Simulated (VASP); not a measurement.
Computed with PBE GGA, VASP's PBE PAW potentials (set 64) (plane waves; VASP).

The input files of a VASP run:

KPOINTS:
```
K-points
0
Gamma
 10 10 10
```

POSCAR:
```
HfC
1
    0.0000000000     2.3200000000     2.3200000000
    2.3200000000     0.0000000000     2.3200000000
    2.3200000000     2.3200000000     0.0000000000
Hf C
1 1
Direct
 -0.0144160000   0.0087020000   0.0089990000
  0.5144160000   0.4912980000   0.4910010000
```

**INCAR**
```
# general
SYSTEM   =  HfC
PREC     =  Accurate
ENCUT    =  400   # plane-wave cut-off (eV)
LREAL    =  .FALSE.   # projection in real space or not
LASPH    =  .TRUE.

# electronic loop
EDIFF    =  1E-6   # SCF stop (eV)
NELM     =  100   # most electronic steps
ALGO     =  Normal
LMAXMIX  =  6

# smearing
ISMEAR   =  -1
SIGMA    =  0.1   # width (eV)

# functional
GGA      =  PE   # PBE

# ions
ISIF     =  2

# output
LWAVE    =  .FALSE.
LCHARG   =  .FALSE.
```

POTCAR, in this order: Hf_pv C (PBE.64 set). Program: vasp_std.

The run wrote:

OSZICAR:
```
       N       E                     dE             d eps       ncg     rms          rms(c)
DAV:   1     0.179115444252E+02    0.17912E+02   -0.67387E+03 11163   0.989E+02
DAV:   2    -0.227420949069E+02   -0.40654E+02   -0.38613E+02 14145   0.193E+02
DAV:   3    -0.241822736989E+02   -0.14402E+01   -0.14225E+01 14277   0.291E+01
DAV:   4    -0.241936593714E+02   -0.11386E-01   -0.11377E-01 13348   0.280E+00
DAV:   5    -0.241938022400E+02   -0.14287E-03   -0.14284E-03 14690   0.253E-01    0.580E+01
DAV:   6    -0.210949848131E+02    0.30988E+01   -0.19655E+01 12356   0.230E+01    0.412E+01
DAV:   7    -0.210348661420E+02    0.60119E-01   -0.60446E-01 12989   0.608E+00    0.246E+01
DAV:   8    -0.210280460929E+02    0.68200E-02   -0.52312E-02 12888   0.227E+00    0.565E+00
DAV:   9    -0.210226013312E+02    0.54448E-02   -0.25405E-02 12693   0.964E-01    0.182E+00
DAV:  10    -0.210223973134E+02    0.20402E-03   -0.84616E-04 13368   0.249E-01    0.393E-01
DAV:  11    -0.210223948393E+02    0.24741E-05   -0.16102E-04 12767   0.946E-02    0.654E-02
DAV:  12    -0.210223920734E+02    0.27659E-05   -0.84768E-06 13030   0.245E-02    0.683E-02
DAV:  13    -0.210223914273E+02    0.64609E-06   -0.37355E-07  6759   0.691E-03
   1 F= -.21022391E+02 E0= -.21017366E+02  d E =-.100505E-01
```

File OUTCAR:
```
------------------------ aborting loop because EDIFF is reached ----------------------------------------
  FORCE on cell =-STRESS in cart. coord.  units (eV):
  Direction    XX          YY          ZZ          XY          YZ          ZX
  --------------------------------------------------------------------------------------
  Total        0.3392967      0.0522026      0.0555489      0.0418388     -0.0141591      0.0440896
  in kB       21.7668859      3.3489501      3.5636267      2.6840799     -0.9083473      2.8284757
  external PRESSURE =       9.5598209 kB  Pullay stress =       0.0000000 kB
  volume of cell :       24.97
      direct lattice vectors                 reciprocal lattice vectors
     0.000000000  2.320000000  2.320000000    -0.215517241  0.215517241  0.215517241
     2.320000000  0.000000000  2.320000000     0.215517241 -0.215517241  0.215517241
     2.320000000  2.320000000  0.000000000     0.215517241  0.215517241 -0.215517241
 POSITION                                       TOTAL-FORCE (eV/Angst)
 -----------------------------------------------------------------------------------
      0.04107      2.30743      2.30674        -0.618562      0.185812      0.196081
      2.27893      2.33257      2.33326         0.618562     -0.185812     -0.196081
 -----------------------------------------------------------------------------------
    total drift:                                0.000091      0.000036      0.000038
  FREE ENERGIE OF THE ION-ELECTRON SYSTEM (eV)
  ---------------------------------------------------
  free  energy   TOTEN  =       -21.0223914273 eV

  energy  without entropy=      -21.0123409669  energy(sigma->0) =      -21.01736620
```
(Selected blocks of OUTCAR.)

File OUTCAR:
```
 val. band max:        6.0134066742   @ k =   0.1000   0.0000   0.0000

 cond. band min:       6.0486837021   @ k =   0.0000   0.2000   0.2000


 Fermi energy:         6.0431742501

 k-point     1 :       0.0000    0.0000    0.0000
  band No.  band energies     occupation
      1     -23.5366      2.00000
      2     -23.5361      2.00000
      3     -23.5355      2.00000
      4      -6.3362      2.00000
      5       6.5828      0.00903
      6       6.6439      0.00491
      7       6.8252      0.00080
      8       7.4078      0.00000
      9       7.7561      0.00000
     10       7.8582      0.00000
     11       9.4538      0.00000

 k-point     2 :       0.1000    0.0000    0.0000
  band No.  band energies     occupation
      1     -23.6071      2.00000
      2     -23.5429      2.00000
      3     -23.5423      2.00000
      4      -6.0847      2.00000
      5       5.4743      1.99325
      6       5.9087      1.58652
      7       6.0134      1.14775
      8       7.7721      0.00000
      9       7.8957      0.00000
     10       8.2867      0.00000
     11      10.5720      0.00000

 k-point     3 :       0.0000    0.1000    0.0000
  band No.  band energies     occupation
      1     -23.6067      2.00000
      2     -23.5433      2.00000
      3     -23.5424      2.00000
      4      -6.0842      2.00000
      5       5.4176      1.99617
      6       5.9294      1.51469
      7       6.1115      0.67117
      8       7.7492      0.00000
      9       7.8821      0.00000
     10       8.2215      0.00000
     11      10.5865      0.00000

 k-point     4 :       0.0000    0.0000    0.1000
  band No.  band energies     occupation
      1     -23.6067      2.00000
      2     -23.5433      2.00000
      3     -23.5424      2.00000
      4      -6.0842      2.00000
      5       5.4194      1.99610
      6       5.9294      1.51442
      7       6.1069      0.69152
      8       7.7503      0.00000
      9       7.8831      0.00000
...
```

At this cut-off the stress carries a Pulay error, which pulls relaxed volumes low. Unless said otherwise, spin-orbit coupling is left out, though it shifts the bands of the heavy elements here.

The structure is a typed HfC crystal. The cell was not relaxed at this level, atoms are displaced from their ideal sites.
